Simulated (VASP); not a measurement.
Computed with PBE GGA, VASP's PBE PAW potentials (set 64) (plane waves; VASP).

Input for VASP

File POSCAR:
```
Zr(001) slab
1.0
  3.2298235295   0.0000000000   0.0000000000
 -1.6149117648   2.7971091721   0.0000000000
  0.0000000000   0.0000000000  25.4558201779
Zr
4
Cartesian
  1.6149133796   0.9323687917  11.4324888559
 -0.0000016149   1.8647403804   8.8416209340
  1.6149133796   0.9323687917  16.6141992439
 -0.0000016149   1.8647403804  14.0233313220
```

INCAR:
```
SYSTEM=Zr(001) slab
PREC=Normal; ENCUT=400; LREAL=F
LASPH=T
EDIFF=1E-5; NELM=100; NELMIN=4
ALGO=Normal; LMAXMIX=4
ISMEAR=1; SIGMA=0.1
GGA=PE
IBRION=2; NSW=50; ISIF=2
EDIFFG=-0.03
LWAVE=T; LCHARG=F
DIPOL=0.5 0.5 0.5
LDIPOL=T; IDIPOL=3
```

**KPOINTS**
```
Automatic mesh
0
Gamma
10 10 1
0 0 0
```

POTCAR, in this order: Zr_sv (PBE.64 set). Program: vasp_std.

The resulting files:

### OUTCAR
```
 ion  position               nearest neighbor table
   1  0.667  0.333  0.449-   4 3.19   4 3.19   4 3.19   2 3.19   2 3.19   2 3.19
   2  0.333  0.667  0.347-   1 3.19   1 3.19   1 3.19
   3  0.667  0.333  0.653-   4 3.19   4 3.19   4 3.19
   4  0.333  0.667  0.551-   1 3.19   1 3.19   1 3.19   3 3.19   3 3.19   3 3.19
  LATTYP: Found a hexagonal cell.
 ALAT       =     3.2298235295
 C/A-ratio  =     7.8814894824
 Subroutine PRICEL returns:
 Original cell was already a primitive cell.
 Subroutine GETGRP returns: Found 12 space group operations
The static configuration has the point symmetry D_3d.
The dynamic configuration has the point symmetry D_3d.
 Subroutine INISYM returns: Found 12 space group operations
 Subroutine IBZKPT returns following result:
 Found     14 irreducible k-points:

 Following reciprocal coordinates:
            Coordinates               Weight
  0.000000  0.000000  0.000000      1.000000
  0.100000 -0.000000  0.000000      6.000000
  0.200000 -0.000000  0.000000      6.000000
  0.300000 -0.000000  0.000000      6.000000
  0.400000  0.000000  0.000000      6.000000
  0.500000 -0.000000  0.000000      3.000000
...
```

### OSZICAR
```
...
DAV:   9    -0.321396293161E+02   -0.13428E+00   -0.22271E+00  1152   0.396E+00    0.220E+00
DAV:  10    -0.321610263698E+02   -0.21397E-01   -0.19400E-01  1264   0.865E-01    0.225E+00
DAV:  11    -0.322612963716E+02   -0.10027E+00   -0.49632E-01  1092   0.212E+00    0.233E+00
DAV:  12    -0.322340527779E+02    0.27244E-01   -0.12098E-01  1000   0.164E+00    0.180E+00
DAV:  13    -0.322502280433E+02   -0.16175E-01   -0.24171E-02  1012   0.803E-01    0.177E+00
DAV:  14    -0.322221736816E+02    0.28054E-01   -0.12187E-02  1048   0.525E-01    0.149E+00
DAV:  15    -0.321868099185E+02    0.35364E-01   -0.20201E-02  1072   0.414E-01    0.113E+00
DAV:  16    -0.321579593742E+02    0.28851E-01   -0.31749E-02  1104   0.558E-01    0.655E-01
DAV:  17    -0.321492845014E+02    0.86749E-02   -0.92926E-03  1224   0.314E-01    0.417E-01
DAV:  18    -0.321451497130E+02    0.41348E-02   -0.48258E-03  1088   0.221E-01    0.244E-01
DAV:  19    -0.321431525612E+02    0.19972E-02   -0.54835E-03  1096   0.263E-01    0.516E-02
DAV:  20    -0.321431285081E+02    0.24053E-04   -0.80208E-04  1096   0.882E-02    0.114E-02
DAV:  21    -0.321432015658E+02   -0.73058E-04   -0.34606E-04   872   0.561E-02    0.375E-02
DAV:  22    -0.321431880959E+02    0.13470E-04   -0.60259E-05   776   0.312E-02    0.234E-02
DAV:  23    -0.321431944633E+02   -0.63674E-05   -0.44064E-06   592   0.107E-02
   1 F= -.32143194E+02 E0= -.32141039E+02  d E =-.321432E+02
       N       E                     dE             d eps       ncg     rms          rms(c)
DAV:   1    -0.321658052315E+02   -0.22617E-01   -0.18833E+01   784   0.341E+01    0.571E-01
DAV:   2    -0.322215993921E+02   -0.55794E-01   -0.51374E-01  1032   0.493E+00    0.645E-01
DAV:   3    -0.322023819203E+02    0.19217E-01   -0.13578E-01  1256   0.193E+00    0.343E-01
DAV:   4    -0.322000744744E+02    0.23074E-02   -0.13001E-02  1016   0.665E-01    0.151E-01
DAV:   5    -0.322001616080E+02   -0.87134E-04   -0.11752E-03  1088   0.183E-01    0.646E-02
DAV:   6    -0.322001880513E+02   -0.26443E-04   -0.14337E-04  1188   0.663E-02    0.202E-02
DAV:   7    -0.322001881204E+02   -0.69088E-07   -0.96989E-06   616   0.247E-02
   2 F= -.32200188E+02 E0= -.32198132E+02  d E =-.569937E-01
       N       E                     dE             d eps       ncg     rms          rms(c)
DAV:   1    -0.321597581826E+02    0.40430E-01   -0.42246E+01   784   0.511E+01    0.964E-01
DAV:   2    -0.323331639091E+02   -0.17341E+00   -0.14584E+00  1040   0.790E+00    0.135E+00
DAV:   3    -0.322408226297E+02    0.92341E-01   -0.44535E-01  1264   0.437E+00    0.487E-01
DAV:   4    -0.322378461563E+02    0.29765E-02   -0.32060E-02   988   0.108E+00    0.224E-01
DAV:   5    -0.322380821798E+02   -0.23602E-03   -0.30041E-03  1144   0.265E-01    0.105E-01
DAV:   6    -0.322381492520E+02   -0.67072E-04   -0.34739E-04  1208   0.878E-02    0.374E-02
DAV:   7    -0.322381468314E+02    0.24205E-05   -0.65121E-05   796   0.509E-02
   3 F= -.32238147E+02 E0= -.32236488E+02  d E =-.949524E-01
       N       E                     dE             d eps       ncg     rms          rms(c)
DAV:   1    -0.322377048783E+02    0.44437E-03   -0.50155E-01   792   0.558E+00    0.105E-01
DAV:   2    -0.322397459803E+02   -0.20411E-02   -0.16178E-02  1040   0.852E-01    0.164E-01
DAV:   3    -0.322385429405E+02    0.12030E-02   -0.57524E-03  1152   0.392E-01    0.555E-02
DAV:   4    -0.322385133388E+02    0.29602E-04   -0.39771E-04   988   0.121E-01    0.256E-02
DAV:   5    -0.322385157587E+02   -0.24198E-05   -0.34461E-05   776   0.274E-02
   4 F= -.32238516E+02 E0= -.32236921E+02  d E =-.953213E-01
       N       E                     dE             d eps       ncg     rms          rms(c)
DAV:   1    -0.322394914937E+02   -0.97815E-03   -0.10278E+00   784   0.800E+00    0.141E-01
DAV:   2    -0.322430941467E+02   -0.36027E-02   -0.26138E-02   960   0.124E+00    0.210E-01
DAV:   3    -0.322413931606E+02    0.17010E-02   -0.10768E-02  1168   0.511E-01    0.943E-02
DAV:   4    -0.322412183747E+02    0.17479E-03   -0.94803E-04  1048   0.165E-01    0.458E-02
DAV:   5    -0.322412157517E+02    0.26230E-05   -0.85643E-05  1032   0.696E-02
   5 F= -.32241216E+02 E0= -.32239725E+02  d E =-.269999E-02
       N       E                     dE             d eps       ncg     rms          rms(c)
DAV:   1    -0.322309471552E+02    0.10271E-01   -0.92506E+00   784   0.240E+01    0.430E-01
DAV:   2    -0.322618440476E+02   -0.30897E-01   -0.23035E-01   952   0.376E+00    0.595E-01
DAV:   3    -0.322487470800E+02    0.13097E-01   -0.92434E-02  1168   0.143E+00    0.288E-01
DAV:   4    -0.322469163413E+02    0.18307E-02   -0.89838E-03  1072   0.514E-01    0.134E-01
DAV:   5    -0.322468790125E+02    0.37329E-04   -0.79467E-04  1080   0.212E-01    0.415E-02
DAV:   6    -0.322468985078E+02   -0.19495E-04   -0.14465E-04  1152   0.609E-02    0.204E-02
DAV:   7    -0.322468992035E+02   -0.69567E-06   -0.16960E-05   588   0.353E-02
   6 F= -.32246899E+02 E0= -.32245680E+02  d E =-.838344E-02
       N       E                     dE             d eps       ncg     rms          rms(c)
DAV:   1    -0.321790517520E+02    0.67847E-01   -0.36969E+01   784   0.480E+01    0.887E-01
DAV:   2    -0.322910827078E+02   -0.11203E+00   -0.89712E-01   928   0.766E+00    0.103E+00
DAV:   3    -0.322562330346E+02    0.34850E-01   -0.32038E-01  1168   0.262E+00    0.596E-01
DAV:   4    -0.322467575796E+02    0.94755E-02   -0.40896E-02  1084   0.113E+00    0.257E-01
DAV:   5    -0.322466522036E+02    0.10538E-03   -0.32724E-03  1064   0.445E-01    0.838E-02
DAV:   6    -0.322467149595E+02   -0.62756E-04   -0.54946E-04  1184   0.120E-01    0.437E-02
DAV:   7    -0.322467209513E+02   -0.59917E-05   -0.80211E-05   984   0.723E-02
   7 F= -.32246721E+02 E0= -.32245858E+02  d E =-.820519E-02
       N       E                     dE             d eps       ncg     rms          rms(c)
DAV:   1    -0.322326651442E+02    0.14050E-01   -0.94555E+00   784   0.243E+01    0.443E-01
DAV:   2    -0.322629769002E+02   -0.30312E-01   -0.23286E-01   944   0.367E+00    0.565E-01
DAV:   3    -0.322506157839E+02    0.12361E-01   -0.85081E-02  1252   0.167E+00    0.295E-01
DAV:   4    -0.322488350437E+02    0.17807E-02   -0.92737E-03  1040   0.526E-01    0.138E-01
DAV:   5    -0.322488128177E+02    0.22226E-04   -0.69017E-04  1004   0.204E-01    0.429E-02
DAV:   6    -0.322488110904E+02    0.17273E-05   -0.20970E-04  1256   0.634E-02    0.173E-02
DAV:   7    -0.322488124114E+02   -0.13210E-05   -0.11520E-05   580   0.301E-02
   8 F= -.32248812E+02 E0= -.32247787E+02  d E =-.102967E-01
       N       E                     dE             d eps       ncg     rms          rms(c)
DAV:   1    -0.322476896760E+02    0.11214E-02   -0.11648E+00   784   0.813E+00    0.168E-01
DAV:   2    -0.322533476318E+02   -0.56580E-02   -0.40929E-02  1076   0.134E+00    0.297E-01
DAV:   3    -0.322492238401E+02    0.41238E-02   -0.19475E-02  1060   0.662E-01    0.839E-02
DAV:   4    -0.322491641351E+02    0.59705E-04   -0.12739E-03  1012   0.199E-01    0.361E-02
DAV:   5    -0.322491708165E+02   -0.66815E-05   -0.12383E-04   844   0.462E-02    0.170E-02
DAV:   6    -0.322491732038E+02   -0.23873E-05   -0.14113E-05   580   0.198E-02
   9 F= -.32249173E+02 E0= -.32248195E+02  d E =-.360792E-03
       N       E                     dE             d eps       ncg     rms          rms(c)
DAV:   1    -0.322491071108E+02    0.63706E-04   -0.13184E-01   784   0.273E+00    0.568E-02
DAV:   2    -0.322497822756E+02   -0.67516E-03   -0.48877E-03  1076   0.452E-01    0.102E-01
DAV:   3    -0.322492795341E+02    0.50274E-03   -0.22904E-03  1072   0.241E-01    0.278E-02
DAV:   4    -0.322492755215E+02    0.40125E-05   -0.13559E-04   812   0.644E-02    0.122E-02
DAV:   5    -0.322492758507E+02   -0.32916E-06   -0.11081E-05   572   0.164E-02
  10 F= -.32249276E+02 E0= -.32248282E+02  d E =-.463439E-03
```

### OUTCAR
```
------------------------ aborting loop because EDIFF is reached ----------------------------------------
  FORCE on cell =-STRESS in cart. coord.  units (eV):
  Direction    XX          YY          ZZ          XY          YZ          ZX
  --------------------------------------------------------------------------------------
  Total       -0.7175858     -0.7175858     -0.1503489      0.0000000      0.0000000      0.0000000
  in kB       -4.9992993     -4.9992991     -1.0474557      0.0000000      0.0000000      0.0000000
  external PRESSURE =      -3.6820180 kB  Pullay stress =       0.0000000 kB
  volume of cell :      229.97
      direct lattice vectors                 reciprocal lattice vectors
     3.229823529  0.000000000  0.000000000     0.309614439  0.178755983  0.000000000
    -1.614911765  2.797109172  0.000000000     0.000000000  0.357511966  0.000000000
     0.000000000  0.000000000 25.455820178     0.000000000  0.000000000  0.039283747
 POSITION                                       TOTAL-FORCE (eV/Angst)
 -----------------------------------------------------------------------------------
      1.61491      0.93237     11.38575        -0.000000     -0.000000      0.001682
     -0.00000      1.86474      8.96704        -0.000000      0.000000     -0.002232
      1.61491      0.93237     16.48878         0.000000     -0.000000      0.002232
     -0.00000      1.86474     14.07007         0.000000      0.000000     -0.001682
 -----------------------------------------------------------------------------------
    total drift:                                0.000000     -0.000000      0.000000
  FREE ENERGIE OF THE ION-ELECTRON SYSTEM (eV)
  ---------------------------------------------------
  free  energy   TOTEN  =       -32.2492758507 eV

  energy  without entropy=      -32.2462936314  energy(sigma->0) =      -32.24828178

 reached required accuracy - stopping structural energy minimisation
```
(Selected blocks of OUTCAR.)

File CONTCAR:
```
Zr(001) slab
   1.00000000000000
     3.2298235295000000    0.0000000000000000    0.0000000000000000
    -1.6149117648000000    2.7971091720999999    0.0000000000000000
     0.0000000000000000    0.0000000000000000   25.4558201779000015
  Zr
     4
Direct
     0.6666669999999968    0.3333330000000032    0.4472750790599723
     0.3333330000000032    0.6666669999999968    0.3522591250516916
     0.6666669999999968    0.3333330000000032    0.6477408749483085
     0.3333330000000032    0.6666669999999968    0.5527249209400277
```

### OUTCAR
```
 val. band max:        1.2258053662   @ k =   0.1000  -0.0000   0.0000

 cond. band min:       1.2611176847   @ k =   0.3000   0.1000   0.0000


 Fermi energy:         1.2529259817

 k-point     1 :       0.0000    0.0000    0.0000
  band No.  band energies     occupation
      1     -47.7176      2.00000
      2     -47.7161      2.00000
      3     -47.3808      2.00000
      4     -47.3268      2.00000
      5     -26.0931      2.00000
      6     -25.9935      2.00000
      7     -25.4120      2.00000
      8     -25.3475      2.00000
      9     -25.3475      2.00000
     10     -25.3460      2.00000
     11     -25.3460      2.00000
     12     -25.1051      2.00000
     13     -25.0471      2.00000
     14     -25.0471      2.00000
     15     -24.9984      2.00000
     16     -24.9984      2.00000
     17      -3.9704      2.00000
     18      -3.1313      2.00000
     19      -2.1923      2.00000
     20      -1.7779      2.00000
     21       0.9453      2.00012
     22       1.3080      0.20632
     23       1.9009     -0.00000
     24       1.9804     -0.00000
     25       1.9804     -0.00000
     26       2.0691     -0.00000
     27       2.0691     -0.00000
     28       2.2074     -0.00000

 k-point     2 :       0.1000   -0.0000    0.0000
  band No.  band energies     occupation
      1     -47.7087      2.00000
      2     -47.7074      2.00000
      3     -47.3725      2.00000
      4     -47.3207      2.00000
      5     -26.0704      2.00000
      6     -25.9820      2.00000
      7     -25.4778      2.00000
      8     -25.4254      2.00000
      9     -25.3648      2.00000
     10     -25.3629      2.00000
     11     -25.3542      2.00000
     12     -25.1224      2.00000
     13     -25.0882      2.00000
     14     -25.0631      2.00000
     15     -25.0555      2.00000
     16     -25.0100      2.00000
     17      -3.6974      2.00000
     18      -2.8651      2.00000
     19      -1.9258      2.00000
     20      -1.5149      2.00000
...
```

The cell is a thin slab with vacuum, built from Zr (hcp): (001) face.
